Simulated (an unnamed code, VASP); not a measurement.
# RbOsBr3 in two plane-wave programs

One calculation is typed for both programs; each brings its own data sets. How far apart do they land? The cell is generated by rule, not measured, and may not be a known phase. The cell is taken from a series of runs on this material, whose earlier steps may have relaxed, scaled, displaced or heated it; both programs get it as it stands.

Method: plane waves, with VASP 6.6.1 beside it; PBE, in the unnamed code.

The structure was built from a prototype and need not be the compound's stable phase.

### 1. The structure

The structure is cubic, space group Pm-3m (No. 221). The conventional cell has a = 5.663 Å, b = 5.663 Å, c = 5.663 Å, α = 90.00°, β = 90.00°, γ = 90.00°. Nearest to Rb lie 12 Br at 4.00 Å. Nearest to Os lie 6 Br at 2.83 Å. Br has 2 Os at 2.83 Å and 4 Rb at 4.00 Å nearest. Farther neighbours and most contacts between anions are not listed.

Coordinates:

```xyz
5
Lattice="5.6628 0.0000 0.0000 0.0000 5.6628 0.0000 0.0000 0.0000 5.6628" Properties=species:S:1:pos:R:3 pbc="T T T"
Rb    0.0000    0.0000    0.0000
Os    2.8314    2.8314    2.8314
Br    2.8314    2.8314    0.0000
Br    2.8314    0.0000    2.8314
Br    0.0000    2.8314    2.8314
```

### 2. VASP: relaxation of cell and atoms, PBE

The relaxed volume is the usual yardstick between codes: in a stiff, nearly cubic crystal its relative difference is about their pressure difference at one cell divided by the bulk modulus.

Lines of VASP's logs that name or quote its potential files are left out.

Input file INCAR:

```
SYSTEM = RbOsBr3
PREC = Accurate ; ENCUT = 600
EDIFF = 1E-6 ; ISMEAR = -1
SIGMA = 0.02 ; LREAL = .FALSE.
LASPH = .TRUE. ; NELM = 80
ALGO = Normal ; ISIF = 3
LWAVE = .FALSE. ; LCHARG = .FALSE.
GGA = PE ; IBRION = 2
NSW = 100 ; EDIFFG = -0.01
```

Input file POSCAR:

```
RbOsBr3
1.0
    5.6628000000      0.0000000000      0.0000000000
    0.0000000000      5.6628000000      0.0000000000
    0.0000000000      0.0000000000      5.6628000000
Rb Os Br
1 1 3
Direct
    0.0000000000      0.0000000000      0.0000000000
    0.5000000000      0.5000000000      0.5000000000
    0.5000000000      0.5000000000      0.0000000000
    0.5000000000      0.0000000000      0.5000000000
    0.0000000000      0.5000000000      0.5000000000
```

Input file KPOINTS:

```
regular mesh
0
G
  4 4 4
  0 0 0
```

Potentials, in the order of the species: Rb_sv, Os and Br (PBE family, release 64).

Launch:

```sh
$ mpirun -np 1 vasp_std > vasp.out
```

Numbers of over 12 decimals in the logs are rounded to 6 here.

The program printed:

```text
[banner, memory and clock lines left out]
POSCAR found type information on POSCAR RbOsBr
 POSCAR found :  3 types and       5 ions
 LDA part: xc-table for (Slater+PW92), standard interpolation
 POSCAR, INCAR and KPOINTS ok, starting setup
 FFT: planning ... GRIDC
 FFT: planning ... GRID_SOFT
 FFT: planning ... GRID
 WAVECAR not read
 entering main loop
N       E                     dE             d eps       ncg     rms          rms(c)
DAV:   1     0.271822446872E+03    0.27182E+03   -0.17272E+04   460   0.158E+03
DAV:   2     0.685893800183E+01   -0.26496E+03   -0.25984E+03   624   0.294E+02
DAV:   3    -0.174431110513E+02   -0.24302E+02   -0.24060E+02   602   0.866E+01
DAV:   4    -0.183096238983E+02   -0.86651E+00   -0.86000E+00   771   0.162E+01
DAV:   5    -0.183196262103E+02   -0.10002E-01   -0.99995E-02   613   0.152E+00    0.895E+00
DAV:   6    -0.176231087995E+02    0.69652E+00   -0.41883E+00   613   0.102E+01    0.422E+00
DAV:   7    -0.175682038580E+02    0.54905E-01   -0.36131E-01   584   0.435E+00    0.265E+00
DAV:   8    -0.175656312023E+02    0.25727E-02   -0.46240E-02   551   0.146E+00    0.418E-01
DAV:   9    -0.175662382237E+02   -0.60702E-03   -0.51552E-03   651   0.403E-01    0.141E-01
DAV:  10    -0.175664299894E+02   -0.19177E-03   -0.23522E-03   516   0.306E-01    0.848E-02
DAV:  11    -0.175664443115E+02   -0.14322E-04   -0.21866E-04   641   0.119E-01    0.422E-02
DAV:  12    -0.175664492258E+02   -0.49143E-05   -0.21259E-05   554   0.278E-02    0.113E-02
DAV:  13    -0.175664515157E+02   -0.22899E-05   -0.91815E-06   530   0.184E-02    0.498E-03
DAV:  14    -0.175664518037E+02   -0.28801E-06   -0.30298E-07   405   0.344E-03
   1 F= -.17566452E+02 E0= -.17557122E+02  d E =-.175665E+02
[...]
2 F= -.18455528E+02 E0= -.18446235E+02  d E =-.889076E+00
[...]
3 F= -.18487384E+02 E0= -.18478102E+02  d E =-.920932E+00
[...]
4 F= -.18487583E+02 E0= -.18478287E+02  d E =-.921131E+00
       N       E                     dE             d eps       ncg     rms          rms(c)
DAV:   1    -0.184881911183E+02   -0.60810E-03   -0.13256E-02   502   0.647E-01    0.130E-01
DAV:   2    -0.184877369009E+02    0.45422E-03   -0.88141E-04   544   0.175E-01    0.603E-02
DAV:   3    -0.184876242079E+02    0.11269E-03   -0.37095E-04   589   0.948E-02    0.223E-02
DAV:   4    -0.184876232968E+02    0.91108E-06   -0.15078E-05   637   0.218E-02    0.125E-02
DAV:   5    -0.184876224538E+02    0.84303E-06   -0.49302E-07   335   0.512E-03
   5 F= -.18487622E+02 E0= -.18478331E+02  d E =-.397057E-04
[... lines that VASP prints between these steps are left out, but for these:]
 ZBRENT: extrapolating
 ZBRENT: bracketing found
 ZBRENT: accuracy reached
 reached required accuracy - stopping structural energy minimisation
```

OUTCAR, selected parts (step 2):

```text
 ion  position               nearest neighbor table
   1  0.000  0.000  0.000-   3 4.00   4 4.00   5 4.00   4 4.00   5 4.00   3 4.00   5 4.00   5 4.00
                             3 4.00   4 4.00   4 4.00   3 4.00
   2  0.500  0.500  0.500-   3 2.83   4 2.83   5 2.83   3 2.83   4 2.83   5 2.83
   3  0.500  0.500  0.000-   2 2.83   2 2.83   1 4.00   1 4.00   1 4.00   1 4.00
   4  0.500  0.000  0.500-   2 2.83   2 2.83   1 4.00   1 4.00   1 4.00   1 4.00
   5  0.000  0.500  0.500-   2 2.83   2 2.83   1 4.00   1 4.00   1 4.00   1 4.00

----------------------------------------------------------------------------------------

  volume of cell :     181.5907

  direct lattice vectors                    reciprocal lattice vectors
     5.662800000  0.000000000  0.000000000     0.176591086  0.000000000  0.000000000
     0.000000000  5.662800000  0.000000000     0.000000000  0.176591086  0.000000000
     0.000000000  0.000000000  5.662800000     0.000000000  0.000000000  0.176591086

 Following reciprocal coordinates:
            Coordinates               Weight
  0.000000  0.000000  0.000000      1.000000
  0.250000  0.000000  0.000000      6.000000
  0.500000  0.000000  0.000000      3.000000
  0.250000  0.250000  0.000000     12.000000
  0.500000  0.250000  0.000000     12.000000
  0.500000  0.500000  0.000000      3.000000
  0.250000  0.250000  0.250000      8.000000
  0.500000  0.250000  0.250000     12.000000
  0.500000  0.500000  0.250000      6.000000
  0.500000  0.500000  0.500000      1.000000
   k-points           NKPTS =     10   k-points in BZ     NKDIM =     10   number of bands    NBANDS=     23
   number of dos      NEDOS =    301   number of ions     NIONS =      5
   total plane-waves  NPLWV = 110592
   dimension x,y,z NGX =    48 NGY =   48 NGZ =   48
[...]
5      -8.4310      2.00000
      6      -8.4310      2.00000
      7      -8.4149      2.00000
      8      -2.9901      2.00000
      9      -2.3019      2.00000
     10      -2.3019      2.00000
     11      -0.8451      2.00000
     12      -0.8451      2.00000
     13      -0.8264      2.00000
     14      -0.4796      2.00000
     15      -0.0835      2.00000
     16      -0.0835      2.00000
     17       1.1018      2.00000
     18       1.8689      2.00000
     19       1.8689      2.00000
     20       1.9470      2.00000
     21       2.4875      1.57953
     22       5.1727      0.00000
     23       6.2011      0.00000

 k-point     3 :       0.5000    0.0000    0.0000
  band No.  band energies     occupation
      1     -24.3230      2.00000
      2     -13.3313      2.00000
      3     -12.8812      2.00000
      4     -12.7867      2.00000
      5      -8.4241      2.00000
      6      -8.4241      2.00000
      7      -8.3928      2.00000
      8      -3.5342      2.00000
      9      -2.1645      2.00000
     10      -2.1645      2.00000
     11      -1.2917      2.00000
     12      -1.2917      2.00000
     13      -1.2510      2.00000
     14      -0.6133      2.00000
     15      -0.1360      2.00000
     16      -0.1360      2.00000
     17       1.1153      2.00000
     18       1.9495      2.00000
     19       2.4409      1.94955
     20       2.4409      1.94953
     21       2.5696      0.11661
     22       7.4501      0.00000
     23       7.5592      0.00000

 k-point     4 :       0.2500    0.2500    0.0000
  band No.  band energies     occupation
      1     -24.3230      2.00000
      2     -13.3419      2.00000
      3     -12.8403      2.00000
      4     -12.8095      2.00000
      5      -8.4331      2.00000
      6      -8.4243      2.00000
      7      -8.4094      2.00000
      8      -3.3066      2.00000
      9      -2.5892      2.00000
     10      -2.2013      2.00000
     11      -1.7478      2.00000
     12      -0.9841      2.00000
     13      -0.7046      2.00000
     14      -0.6221      2.00000
     15      -0.5729      2.00000
     16      -0.0241      2.00000
     17       1.8480      2.00000
     18       1.8880      2.00000
     19       2.0849      2.00000
     20       2.1660      2.00000
     21       3.9023      0.00000
     22       5.7718      0.00000
     23       6.8033      0.00000

 k-point     5 :       0.5000    0.2500    0.0000
  band No.  band energies     occupation
      1     -24.3224      2.00000
      2     -13.2172      2.00000
      3     -12.8830      2.00000
      4     -12.8146      2.00000
      5      -8.4273      2.00000
      6      -8.4177      2.00000
      7      -8.4120      2.00000
      8      -3.7840      2.00000
      9      -2.6473      2.00000
     10      -2.1643      2.00000
     11      -2.0324      2.00000
     12      -1.3357      2.00000
     13      -0.8603      2.00000
     14      -0.7902      2.00000
     15      -0.6138      2.00000
     16       0.0854      2.00000
     17       1.8675      2.00000
     18       2.1707      2.00000
     19       2.4340      1.96394
     20       2.5079      1.15182
     21       4.3553      0.00000
     22       7.9665      0.00000
     23       8.0545      0.00000

------------------------ aborting loop because EDIFF is reached ----------------------------------------

  FORCE on cell =-STRESS in cart. coord.  units (eV):
  Direction    XX          YY          ZZ          XY          YZ          ZX
  --------------------------------------------------------------------------------------
  augment    -1.30731    -1.30731    -1.30731     0.00000    -0.00000     0.00000
  -------------------------------------------------------------------------------------
  Total       -0.0066917     -0.0066917     -0.0066917     -0.0000000      0.0000000     -0.0000000
  in kB       -0.0752756     -0.0752756     -0.0752756     -0.0000000      0.0000000     -0.0000000
  external PRESSURE =      -0.0752756 kB  Pullay stress =       0.0000000 kB

 VOLUME and BASIS-vectors are now :
 -----------------------------------------------------------------------------
  energy-cutoff  :      600.00
  volume of cell :      142.43
      direct lattice vectors                 reciprocal lattice vectors
     5.222317984 -0.000000000  0.000000000     0.191485850  0.000000000 -0.000000000
    -0.000000000  5.222317984 -0.000000000     0.000000000  0.191485850  0.000000000
     0.000000000 -0.000000000  5.222317984    -0.000000000  0.000000000  0.191485850

 POSITION                                       TOTAL-FORCE (eV/Angst)
 -----------------------------------------------------------------------------------
      5.22232     -0.00000      5.22232         0.000000     -0.000000      0.000000
      2.61116      2.61116      2.61116         0.000000      0.000000      0.000000
      2.61116      2.61116      5.22232         0.000000     -0.000000      0.000000
      2.61116     -0.00000      2.61116         0.000000     -0.000000      0.000000
     -0.00000      2.61116      2.61116        -0.000000     -0.000000      0.000000
 -----------------------------------------------------------------------------------
    total drift:                                0.000000      0.000000     -0.000000

  FREE ENERGIE OF THE ION-ELECTRON SYSTEM (eV)
  ---------------------------------------------------
  free  energy   TOTEN  =       -18.4876224538 eV

  energy  without entropy=      -18.4690403550  energy(sigma->0) =      -18.47833140

 reached required accuracy - stopping structural energy minimisation

[... 5 further parts left out ...]
```

CONTCAR:

```
RbOsBr3
   1.00000000000000
     5.2223179840922063   -0.0000000000000000    0.0000000000000000
    -0.0000000000000000    5.2223179840922072   -0.0000000000000000
     0.0000000000000000   -0.0000000000000000    5.2223179840922072
  Rb              Os              Br
     1     1     3
Direct
     1.0000000000000000    0.0000000000000000    1.0000000000000000
     0.5000000000000000    0.5000000000000000    0.5000000000000000
     0.5000000000000000    0.5000000000000000    1.0000000000000000
     0.5000000000000000    0.0000000000000000    0.5000000000000000
     0.0000000000000000    0.5000000000000000    0.5000000000000000
```

(Continued in part 2 of 2.)

[Lines on the potential files, build, host, timing and source positions are cut from VASP's logs without a mark.]

[Logs are printed without paths, hosts, clocks, repeated set-up lines and the standing remarks that a program may print on its own settings, such as how far it seeks lower states.]

[Hosts, paths, dates, database ids (printed as entryN), source tags and the programs' standing remarks are cut or masked in the printed files.]

[VASP runs that did not converge can be left out without a line of their own.]
